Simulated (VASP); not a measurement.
Method: PBEsol GGA, VASP's PBE PAW potentials (set 64) (plane waves; VASP 6.6.1).

The input files of a VASP run:

INCAR:
```
# general
SYSTEM  = MoS2
PREC    = Accurate
ENCUT   = 500   # plane-wave cut-off (eV)
LREAL   = .False.
LASPH   = .True.   # aspherical one-centre terms

# electronic loop
EDIFF   = 1E-6
NELM    = 100   # most electronic steps
ALGO    = Normal   # blocked Davidson
LMAXMIX = 4   # l cut-off of mixed one-centre charges

# smearing
ISMEAR  = 1
SIGMA   = 0.1

# functional
GGA     = PS   # PBEsol

# ions
IBRION  = 2   # conjugate gradients
NSW     = 40
ISIF    = 3
EDIFFG  = -0.02
PSTRESS = 450   # kbar

# output
LWAVE   = .False.
LCHARG  = .False.
```

### KPOINTS
```
Automatic mesh
0
Gamma
12 12 3
0 0 0
```

File POSCAR:
```
MoS2
1
    1.4506011780    -2.5125109466     0.0000000000
    1.4506011780     2.5125109466    -0.0000000000
    0.0000000000    -0.0000000000    10.5181632722
Mo S
2 4
Direct
  0.3333330000   0.6666670000   0.2500000000
  0.6666670000   0.3333330000   0.7500000000
  0.3333330000   0.6666670000   0.9006784479
  0.6666670000   0.3333330000   0.4006784479
  0.6666670000   0.3333330000   0.0993215521
  0.3333330000   0.6666670000   0.5993215521
```

POTCAR, in this order: Mo_sv S (PBE.64 set). Program: vasp_std.

What VASP printed:

### OUTCAR
```
 ion  position               nearest neighbor table
   1  0.333  0.667  0.250-   4 2.31   5 2.31   4 2.31   5 2.31   4 2.31   5 2.31
   2  0.667  0.333  0.750-   3 2.31   6 2.31   3 2.31   6 2.31   3 2.31   6 2.31
   3  0.333  0.667  0.901-   2 2.31   2 2.31   2 2.31   5 2.68   5 2.68   5 2.68
   4  0.667  0.333  0.401-   1 2.31   1 2.31   1 2.31   6 2.68   6 2.68   6 2.68
   5  0.667  0.333  0.099-   1 2.31   1 2.31   1 2.31   3 2.68   3 2.68   3 2.68
   6  0.333  0.667  0.599-   2 2.31   2 2.31   2 2.31   4 2.68   4 2.68   4 2.68
  LATTYP: Found a hexagonal cell.
 ALAT       =     2.9011988960
 C/A-ratio  =     3.6254540447
 Subroutine PRICEL returns:
 Original cell was already a primitive cell.
 Subroutine GETGRP returns: Found 24 space group operations
The static configuration has the point symmetry D_3d.
 The point group associated with its full space group is D_6h.
The dynamic configuration has the point symmetry D_3d.
 Subroutine INISYM returns: Found 24 space group operations
 Subroutine IBZKPT returns following result:
 Found     38 irreducible k-points:

 Following reciprocal coordinates:
            Coordinates               Weight
  0.000000  0.000000  0.000000      1.000000
  0.083333  0.000000  0.000000      6.000000
  0.166667  0.000000  0.000000      6.000000
...
```

File OSZICAR:
```
       N       E                     dE             d eps       ncg     rms          rms(c)
DAV:   1     0.476577084032E+03    0.47658E+03   -0.29681E+04  2404   0.162E+03
DAV:   2    -0.186206929073E+02   -0.49520E+03   -0.48469E+03  2714   0.434E+02
DAV:   3    -0.457930592342E+02   -0.27172E+02   -0.26893E+02  3048   0.882E+01
DAV:   4    -0.462580854759E+02   -0.46503E+00   -0.46321E+00  2815   0.115E+01
DAV:   5    -0.462680680175E+02   -0.99825E-02   -0.99816E-02  2960   0.152E+00    0.514E+01
DAV:   6    -0.444821892059E+02    0.17859E+01   -0.89172E+00  2751   0.182E+01    0.195E+01
DAV:   7    -0.444093988793E+02    0.72790E-01   -0.48606E+00  2692   0.109E+01    0.962E+00
DAV:   8    -0.441216265460E+02    0.28777E+00   -0.17824E+00  2709   0.745E+00    0.441E+00
DAV:   9    -0.441342581993E+02   -0.12632E-01   -0.12008E-01  3040   0.169E+00    0.207E+00
DAV:  10    -0.441195904099E+02    0.14668E-01   -0.93843E-02  2708   0.179E+00    0.737E-01
DAV:  11    -0.441195469183E+02    0.43492E-04   -0.42850E-03  2879   0.381E-01    0.503E-01
DAV:  12    -0.441195071542E+02    0.39764E-04   -0.27135E-04  2776   0.901E-02    0.308E-01
DAV:  13    -0.441194577288E+02    0.49425E-04   -0.17120E-04  2919   0.701E-02    0.111E-01
DAV:  14    -0.441194574743E+02    0.25447E-06   -0.11802E-05  2409   0.178E-02    0.844E-02
DAV:  15    -0.441194539735E+02    0.35008E-05   -0.99765E-06  2883   0.188E-02    0.331E-02
DAV:  16    -0.441194536616E+02    0.31182E-06   -0.75946E-07  1822   0.522E-03
   1 F= -.22585299E+02 E0= -.22585003E+02  d E =-.225853E+02
```

File OUTCAR:
```
------------------------ aborting loop because EDIFF is reached ----------------------------------------
  FORCE on cell =-STRESS in cart. coord.  units (eV):
  Direction    XX          YY          ZZ          XY          YZ          ZX
  --------------------------------------------------------------------------------------
  Total       21.4505126     21.4504443     21.5133245     -0.0000000     -0.0000000      0.0000000
  in kB      448.2521326    448.2507070    449.5647168     -0.0000000     -0.0000000      0.0000000
  external PRESSURE =      -1.3108146 kB  Pullay stress =     450.0000000 kB
  volume of cell :       76.67
      direct lattice vectors                 reciprocal lattice vectors
     1.450601178 -2.512510947  0.000000000     0.344684678 -0.199004108  0.000000000
     1.450601178  2.512510947  0.000000000     0.344684678  0.199004108  0.000000000
     0.000000000  0.000000000 10.518163272     0.000000000  0.000000000  0.095073633
 POSITION                                       TOTAL-FORCE (eV/Angst)
 -----------------------------------------------------------------------------------
      1.45060      0.83751      2.62954        -0.000000      0.000000      0.000000
      1.45060     -0.83751      7.88862         0.000000     -0.000000      0.000000
      1.45060      0.83751      9.47348        -0.000000      0.000000      0.003312
      1.45060     -0.83751      4.21440         0.000000     -0.000000      0.003312
      1.45060     -0.83751      1.04468         0.000000     -0.000000     -0.003312
      1.45060      0.83751      6.30376         0.000000      0.000000     -0.003312
 -----------------------------------------------------------------------------------
    total drift:                                0.000000      0.001403     -0.000031
  FREE ENERGIE OF THE ION-ELECTRON SYSTEM (eV)
  ---------------------------------------------------
  free  energy   TOTEN  =       -44.1194536616 eV

  energy  without entropy=      -44.1185664666  energy(sigma->0) =      -44.11915793
  enthalpy is  TOTEN    =       -22.5852992199 eV   P V=       21.5341544417

 reached required accuracy - stopping structural energy minimisation
```
(Selected blocks of OUTCAR.)

The relaxation has no dispersion term. That matters most near zero pressure, where the layers are weakly bound; here the external pressure presses them together, and the spacing depends much less on it.

The compound is MoS2 in the 2H layered structure. It was relaxed first under an external pressure of 45 GPa.
